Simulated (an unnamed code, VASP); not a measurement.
# GePtSe4 in two plane-wave programs

One calculation is typed for both programs; each brings its own data sets. How far apart do they land? Of the first pair: The structure shown is the start of the unnamed-code relaxation below; VASP solves that cell, so the two are compared at the walk's first step.

Program: the unnamed code. Level of theory: plane waves, with VASP 6.6.1 beside it; PBE with D3(BJ). Results are calculated unless marked as measured.

### Step 1. Set-up

The cell holds 6 atoms: 1 Pt, 4 Se and 1 Ge. Cell: a = 3.695 Å, b = 3.695 Å, c = 45.000 Å, α = 90.0°, β = 90.0°, γ = 120.0°. Vacuum lies along c.

### Step 2. The unnamed code: relaxation, PBE with D3(BJ)

The unnamed code runs on its PAW soft_1 files.

The two programs are compared at the cell with which this relaxation starts, whose forces are those of its first step.

File input.yaml:

```yaml
crystal:
  lattice:
    - [3.695, 0.0, 0.0]
    - [-1.8475, 3.199963867, 0.0]
    - [0.0, 0.0, 45.0]
  atoms:
    - { symbol: Pt, position: [0.0, 0.0, 0.4304444444] }
    - { symbol: Se, position: [0.3333333333, 0.6666666667, 0.4595555555] }
    - { symbol: Se, position: [0.6666666667, 0.3333333333, 0.4013333333] }
    - { symbol: Ge, position: [0.0, 0.0, 0.5635555555] }
    - { symbol: Se, position: [0.6666666667, 0.3333333333, 0.5986666667] }
    - { symbol: Se, position: [0.3333333333, 0.6666666667, 0.5284444444] }
  periodic: [true, true, false]
kpoints:
  mp_grid: { grid: [6, 6, 1] }
hamiltonian:
  xc: pbe
  dispersion: d3bj
  pseudopotentials: { kind: paw, paw: { folder: soft_1 } }
scf:
  occupations: { method: fermi_dirac, width: 0.02 }
relax:
  f_tol: 0.01
  max_steps: 100
  cell: {}
```

Command:

```
dft run input.yaml --threads 8 --pin off --max-ram 17510MiB --backend cpu --events-out ev --progress --plain --runs-dir out
```

Numbers of over 12 decimals in the logs are rounded to 6 here.

Log:

```text
Engine: dft, aarch64-unknown-linux-gnu
Pseudopotentials: kind: paw
Pseudopotential: Pt, paw, valence charge 18, recommended cutoff 420 eV (normal), soft_1/Pt.paw
Pseudopotential: Se, paw, valence charge 16, recommended cutoff 420 eV (normal), soft_1/Se.paw
Pseudopotential: Ge, paw, valence charge 14, recommended cutoff 420 eV (normal), soft_1/Ge.paw
Functional definition: PBE
  parameter kappa = 0.804
  parameter beta = 0.066725
  exchange = pbe_x(kappa = kappa, mu = beta*pi^2/3)
  correlation = pbe_c(beta = beta)
Crystal: 6 atoms, lattice volume = 532.074 Å³
Basis set: ecut = 420 eV, 10411 PW (Γ), exchange–correlation on 50×50×640 points (8 copies of the dense FFT grid, shifted against one another)
Bands: 58, of which v1, the nominal top of the filled ones, is band 48 counted from 1 (47 counted from 0)
Symmetry: 6 space group operations
Space group: P3m1 (ITA 156), of the structure as read, at distance tolerance 8.1e-5 Å
k-points: 7 of 36 (time reversal used)
Non-local potential: Pt, projectors of the file, l = 0: 3, l = 1: 2, l = 2: 2, l = 3: 1
Non-local potential: Se, projectors of the file, l = 0: 2, l = 1: 2, l = 2: 3, l = 3: 1
Non-local potential: Ge, projectors of the file, l = 0: 2, l = 1: 2, l = 2: 3, l = 3: 1
PAW form: soft (Blöchl's): semilocal exchange-correlation on the pseudo side does not see the compensation charge
PAW one-centre angular grid: Pt, 590 points (default); XC on 64 Gauss nodes
PAW one-centre angular grid: Se, 590 points (default); XC on 64 Gauss nodes
PAW one-centre angular grid: Ge, 590 points (default); XC on 64 Gauss nodes
Initial density: superposition of atomic densities (neutral atoms: chi_scale 0, normalization atom)
Initial wavefunctions: pseudopotential atomic-orbital guess
Functional: x = pbe(κ = 0.804, μ = 0.219515), c = pbe(β = 0.066725)
SCF iter   1: F=—  HF=-38700.323412 eV  |F-HF|=—  |Δ(HF+E_count)|=         —  Δρ=3.06e-2  dr2=1.16e1  ethr=3.10e-3  ⟨swp⟩=12.9  Hψ=2072  notcnv=0  defer=3
preconditioner: auto → LDOS  [metal: Δε(μ)=0.058 eV  Ē_g=9.536 eV  σ=0.020 eV  W_gap=0.47  n_scr=82 (ndim 8)  ℏωp=9.9 eV  f_vac=0.724  D(μ)=6.20/eV (n_scr^D=20)  β→1.0]
SCF iter   2: F=—  HF=-38699.482968 eV  |F-HF|=—  |Δ(HF+E_count)|=   8.40e-1  Δρ=1.19e-2  dr2=1.89e0  ethr=3.10e-3  ⟨swp⟩=3.4  Hψ=991  notcnv=0  defer=22
SCF iter   3: F=—  HF=-38699.413070 eV  |F-HF|=—  |Δ(HF+E_count)|=   6.99e-2  Δρ=8.05e-3  dr2=1.47e0  ethr=1.97e-3  ⟨swp⟩=3.0  Hψ=907  notcnv=0  defer=22
SCF iter   4: F=—  HF=-38699.314236 eV  |F-HF|=—  |Δ(HF+E_count)|=   9.88e-2  Δρ=2.45e-3  dr2=6.99e-1  ethr=1.53e-3  ⟨swp⟩=2.9  Hψ=668  notcnv=0  defer=24
SCF iter   5: F=—  HF=-38699.285918 eV  |F-HF|=—  |Δ(HF+E_count)|=   2.83e-2  Δρ=1.65e-3  dr2=1.24e-1  ethr=7.28e-4  ⟨swp⟩=3.0  Hψ=605  notcnv=0  defer=26
SCF iter   6: F=—  HF=-38699.279848 eV  |F-HF|=—  |Δ(HF+E_count)|=   6.07e-3  Δρ=8.34e-4  dr2=5.35e-3  ethr=1.29e-4  ⟨swp⟩=3.1  Hψ=645  notcnv=0  defer=28
SCF iter   7: F=—  HF=-38699.278754 eV  |F-HF|=—  |Δ(HF+E_count)|=   1.09e-3  Δρ=2.09e-4  dr2=1.99e-3  ethr=5.57e-6  ⟨swp⟩=3.1  Hψ=787  notcnv=0  defer=28
SCF iter   8: F=—  HF=-38699.278726 eV  |F-HF|=—  |Δ(HF+E_count)|=   2.74e-5  Δρ=1.16e-4  dr2=5.31e-4  ethr=2.08e-6  ⟨swp⟩=1.6  Hψ=388  notcnv=0  defer=28
SCF iter   9: F=—  HF=-38699.278715 eV  |F-HF|=—  |Δ(HF+E_count)|=   1.12e-5  Δρ=7.45e-5  dr2=2.64e-4  ethr=5.53e-7  ⟨swp⟩=2.1  Hψ=453  notcnv=0  defer=28
SCF iter  10: F=—  HF=-38699.278701 eV  |F-HF|=—  |Δ(HF+E_count)|=   1.41e-5  Δρ=4.79e-5  dr2=1.11e-4  ethr=2.75e-7  ⟨swp⟩=1.6  Hψ=398  notcnv=0  defer=28
SCF iter  11: F=—  HF=-38699.278704 eV  |F-HF|=—  |Δ(HF+E_count)|=   3.18e-6  Δρ=1.66e-5  dr2=1.41e-5  ethr=1.16e-7  ⟨swp⟩=2.1  Hψ=445  notcnv=0  defer=28
SCF iter  12: F=—  HF=-38699.278776 eV  |F-HF|=—  |Δ(HF+E_count)|=   7.16e-5  Δρ=8.39e-6  dr2=1.12e-6  ethr=1.47e-8  ⟨swp⟩=2.6  Hψ=525  notcnv=0  defer=28
SCF iter  13: F=-38699.278776 eV  HF=-38699.278776 eV  |F-HF|=2.82e-8  |Δ(HF+E_count)|=   1.99e-7  Δρ=2.77e-6  dr2=6.73e-8  ethr=1.04e-10  ⟨swp⟩=5.4  Hψ=2125  notcnv=0
SCF 1 converged in 13 iterations: F = -38699.278776 eV  dr2 = 6.73e-8
  greatest PAW one-centre occupation: 1.000 electrons in one spin orbital (limit 2), on the Pt atom at site 0 (counted from 0), in its partial waves of l = 0
relax step   1: F+E_penalty+E_count = -38699.27877579 eV  Δ(F+E_penalty+E_count) = +0.000e0 eV  max|allowed force component| = 7.407e-1 eV/Å  Δτ_max = 0.0000 Å  P = -1.443 N/m  Ω = 532.074 Å³  fix = [c, alpha, beta]  reactions: c -0.000 N/m  (13 SCF iters, dr2 threshold 1.00e-7 eV, accepted)
[...]
relax step   4: F+E_penalty+E_count = -38699.39623059 eV  Δ(F+E_penalty+E_count) = -7.676e-3 eV  max|allowed force component| = 4.722e-2 eV/Å  Δτ_max = 0.0650 Å  P = -0.422 N/m  Ω = 521.263 Å³  energy of the carried Pulay correction = +5.319e-4 eV  fix = [c, alpha, beta]  reactions: c -0.000 N/m  (9 SCF iters, dr2 threshold 6.00e-7 eV, accepted)
[...]
relax step   5: F+E_penalty+E_count = -38699.39693918 eV  Δ(F+E_penalty+E_count) = -7.086e-4 eV  max|allowed force component| = 9.298e-3 eV/Å  Δτ_max = 0.0036 Å  P = +0.024 N/m  Ω = 519.153 Å³  energy of the carried Pulay correction = +6.370e-4 eV  fix = [c, alpha, beta]  reactions: c +0.000 N/m  (9 SCF iters, dr2 threshold 1.39e-7 eV, accepted)
[...]
relax step   6: F+E_penalty+E_count = -38699.39629425 eV  Δ(F+E_penalty+E_count) = +6.449e-4 eV  max|allowed force component| = 9.259e-3 eV/Å  Δτ_max = 0.0000 Å  P = +0.026 N/m  Ω = 519.153 Å³  fix = [c, alpha, beta]  reactions: c +0.000 N/m  stress off target by 2.58e-2 N/m on what of the cell is left free  SCF on the basis re-selected at this cell (its energy is not comparable with the rows above)  (10 SCF iters)
basis re-selected at this cell: Δ(F+E_penalty+E_count) = +6.449e-4 eV, ΔP = +0.002 N/m vs the last step (what re-selecting the basis moved, of the pressure what is left beyond the Pulay correction that the steps carried, after the strain that the cell walked since its last selection, with what the two solves' SCF thresholds leave and, on support functions, any second-order correction that the steps lacked; it is no m [...]
SCF converged after 10 iterations
Free energy (F): -38699.396294 eV
Harris-Foulkes:  -38699.396294 eV  (|F-HF|=2.91e-10)
Internal energy: -38699.389581 eV  (E = F + TS)
E sigma→0 (E₀):  -38699.392937 eV
Entropy (-TS):   -0.006714 eV (-1.119 meV/atom)
Fermi energy:    -5.598338 eV
--- Per-component energies (eV) ---
  E_band       = -3387.726256
  E_kinetic    = 1130.364354
  E_local      = -544257.149601  (includes V_loc(G=0)·N_el)
  E_nonlocal   = -993.551603
  E_hartree    = 271397.973885
  E_xc         = -643.185376
  E_vxc        = -696.481970  (∫ρ·V_xc dr)
  E_paw        = -20020.275698  (= ΣΔE_a)
  E_vpaw       = -1366.855056  (= ΣTr[D̂ρ^β])
  E_aug_tail   = -0.000361  (compensation charges beyond the density's cutoff)
  E_ewald      = 254688.324060
  E_disp       = -1.889241  (pairwise vdW)
  E_smearing   = -0.006714  (= −TS)
  E_closure    = -0.000000  (closes the sum)
  Σ components = -38699.396294   (vs F -38699.396294, Δ=0.00e0)
--- Forces (eV/Å), atoms counted from 1 ---
  atom   1  Pt    -0.00000000     0.00000000    -0.00013190
  atom   2  Se    -0.00000000     0.00000000    -0.00463220
  atom   3  Se     0.00000000    -0.00000000     0.00387238
  atom   4  Ge     0.00000000    -0.00000000    -0.00925895
  atom   5  Se    -0.00000000     0.00000000     0.00231251
  atom   6  Se     0.00000000    -0.00000000     0.00783827
  max |Σ_I F_I| component: 1.19e-7 eV/Å
--- 2D stress c σ (N/m, compression-positive) ---
        0.025837      -0.000000      -0.000000
       -0.000000       0.025837       0.000000
       -0.000000       0.000000       0.000000
  P = ½ c Tr σ = 0.0258 N/m
--- Relaxed structure (5 steps of the walk, 5 accepted, 1 SCFs on fresh bases) ---
  F+E_penalty+E_count = -38699.39629425 eV   max|allowed force component| = 9.259e-3 eV/Å   (the final SCF, on the basis selected at the relaxed cell)
  cell:  # Å, volume = 519.1528 Å³
    - [3.649859, 0.0, 0]
    - [-1.824929, 3.160870, 0]
    - [0, 0, 45.0]
  atoms:
    - { symbol: Pt, position: [-1.1819312714344597e-18, -2.3638625428689195e-18, 0.425902] }
    - { symbol: Se, position: [0.333333, 0.666667, 0.456021] }
    - { symbol: Se, position: [0.666667, 0.333333, 0.395732] }
    - { symbol: Ge, position: [1.2061475459807138e-18, 2.4122950919614277e-18, 0.568191] }
    - { symbol: Se, position: [0.666667, 0.333333, 0.601586] }
    - { symbol: Se, position: [0.333333, 0.666667, 0.534569] }
```

Run time: 22 s. Hardware: 8 threads of Arm Neoverse V1, shared host; peak memory 1.3 GiB.

### Step 3. VASP: single point, PBE with D3(BJ), start cell, pair 1

The same cell, functional, mesh and smearing now go to VASP, with its own data sets.

Lines of VASP's logs that name or quote its potential files are left out.

File INCAR:

```
SYSTEM = GePtSe4
PREC = Accurate
ENCUT = 410
EDIFF = 1E-06
NELM = 120
ISMEAR = -1
SIGMA = 0.02
LREAL = .FALSE.
ALGO = Normal
GGA = PE
IVDW = 12
NBANDS = 30
LASPH = .TRUE.
LORBIT = 11
LWAVE = .FALSE.
LCHARG = .FALSE.
ISIF = 2
LDIPOL = .TRUE.
IDIPOL = 3
DIPOL = 0.5 0.5 0.497
LVHAR = .TRUE.
GGA_COMPAT = .FALSE.
NELMDL = -8
KPAR = 2
```

File POSCAR:

```
GePtSe4
1.0
    3.6950000000      0.0000000000      0.0000000000
   -1.8475000000      3.1999640000      0.0000000000
    0.0000000000      0.0000000000     45.0000000000
Pt Se Ge
1 4 1
Direct
    0.0000000000      0.0000000000      0.4304444444
    0.3333332812      0.6666665625      0.4595555556
    0.6666667188      0.3333334375      0.4013333333
    0.6666667188      0.3333334375      0.5986666667
    0.3333332812      0.6666665625      0.5284444444
    0.0000000000      0.0000000000      0.5635555556
```

File KPOINTS:

```
Automatic mesh
0
Gamma
6 6 1
0 0 0
```

PAW data sets: Pt, Se and Ge_d (PBE family, release 64).

Command:

```
mpirun -np 2 vasp_std
```

Log:

```text
[banner, memory and clock lines left out]
running    2 mpi-ranks, on    1 nodes
 distrk:  each k-point on    1 cores,    2 groups
 distr:  one band on    1 cores,    1 groups

 POSCAR found type information on POSCAR PtSeGe
 POSCAR found :  3 types and       6 ions
 LDA part: xc-table for (Slater+PW92), standard interpolation
 POSCAR, INCAR and KPOINTS ok, starting setup
 FFT: planning ... GRIDC
 FFT: planning ... GRID_SOFT
 FFT: planning ... GRID
 WAVECAR not read
 entering main loop
       N       E                     dE             d eps       ncg     rms          rms(c)
DAV:   1     0.362663284648E+03    0.36266E+03   -0.16460E+04   476   0.117E+03
DAV:   2     0.246953059866E+02   -0.33797E+03   -0.32609E+03   570   0.244E+02
DAV:   3    -0.250994244581E+02   -0.49795E+02   -0.48884E+02   542   0.111E+02
DAV:   4    -0.269773592673E+02   -0.18779E+01   -0.18435E+01   522   0.270E+01
DAV:   5    -0.270380015655E+02   -0.60642E-01   -0.60493E-01   586   0.458E+00
DAV:   6    -0.270397589798E+02   -0.17574E-02   -0.17566E-02   598   0.661E-01
DAV:   7    -0.270397997756E+02   -0.40796E-04   -0.40793E-04   594   0.102E-01
DAV:   8    -0.270398014810E+02   -0.17054E-05   -0.17052E-05   570   0.197E-02    0.136E+01
DAV:   9    -0.280350595608E+02   -0.99526E+00   -0.17194E+01   498   0.266E+01    0.208E+01
DAV:  10    -0.264288942262E+02    0.16062E+01   -0.39253E+00   506   0.746E+00    0.889E+00
DAV:  11    -0.335164703730E+02   -0.70876E+01   -0.43914E+00   568   0.131E+01    0.284E+01
DAV:  12    -0.262224033132E+02    0.72941E+01   -0.36635E+00   576   0.132E+01    0.419E+00
DAV:  13    -0.260311462218E+02    0.19126E+00   -0.86200E-01   472   0.431E+00    0.218E+00
DAV:  14    -0.260086375212E+02    0.22509E-01   -0.14886E-01   492   0.217E+00    0.169E+00
[...]
DAV:  34    -0.259508414519E+02    0.62870E-03   -0.29868E-05   498   0.381E-02    0.275E-01
DAV:  35    -0.259501559137E+02    0.68554E-03   -0.10692E-04   554   0.627E-02    0.244E-01
DAV:  36    -0.259493800305E+02    0.77588E-03   -0.85860E-05   560   0.665E-02    0.216E-01
DAV:  37    -0.259481327955E+02    0.12472E-02   -0.12237E-03   632   0.110E-01    0.169E-01
DAV:  38    -0.259478219647E+02    0.31083E-03   -0.74466E-05   520   0.519E-02    0.155E-01
DAV:  39    -0.259475905571E+02    0.23141E-03   -0.34104E-05   576   0.423E-02    0.139E-01
DAV:  40    -0.259476165330E+02   -0.25976E-04   -0.19580E-05   474   0.218E-02    0.133E-01
DAV:  41    -0.259476156397E+02    0.89330E-06   -0.84987E-07   306   0.459E-03
   1 F= -.27855677E+02 E0= -.27851397E+02  d E =-.855908E-02
```

[end of part 1 of 2]

[Lines on the potential files, build, host, timing and source positions are cut from VASP's logs without a mark.]

[Logs are printed without paths, hosts, clocks, repeated set-up lines and the standing remarks that a program may print on its own settings, such as how far it seeks lower states.]

[Hosts, paths, dates, database ids (printed as entryN), source tags and the programs' standing remarks are cut or masked in the printed files.]

[VASP runs that did not converge can be left out without a line of their own.]
